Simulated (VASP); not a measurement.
G0W0@PBE gap of InP (zinc blende) on a 4×4×4 Γ-centred mesh, against NBANDS, at ENCUTGW = 200 and NOMEGA = 64; VASP with its GW potentials, 500 eV. The gap is the smallest on this mesh. Fit it as a straight line in 1/NBANDS.

| NBANDS | gap (eV) |
|---|---|
| 96 | 1.170 |
| 144 | 1.210 |
| 224 | 1.185 |
| 320 | 1.205 |

Task: Fit the rows as the text says and predict the value at 448.

Result: The intercept is 1.214 eV. It is no firm limit in NBANDS, since the gap goes up and down along the rows instead of following a line. The line misses the rows by up to 0.020 and gives 1.206 at 448. The run gave 1.203, -0.003 from the line, which is closer than the scatter of the rows lets one expect.

Left out are failed runs, those that VASP or the mesh makes unfit, and the lowest settings.

The compound is InP in the zinc blende structure. The cell was not relaxed at this level.
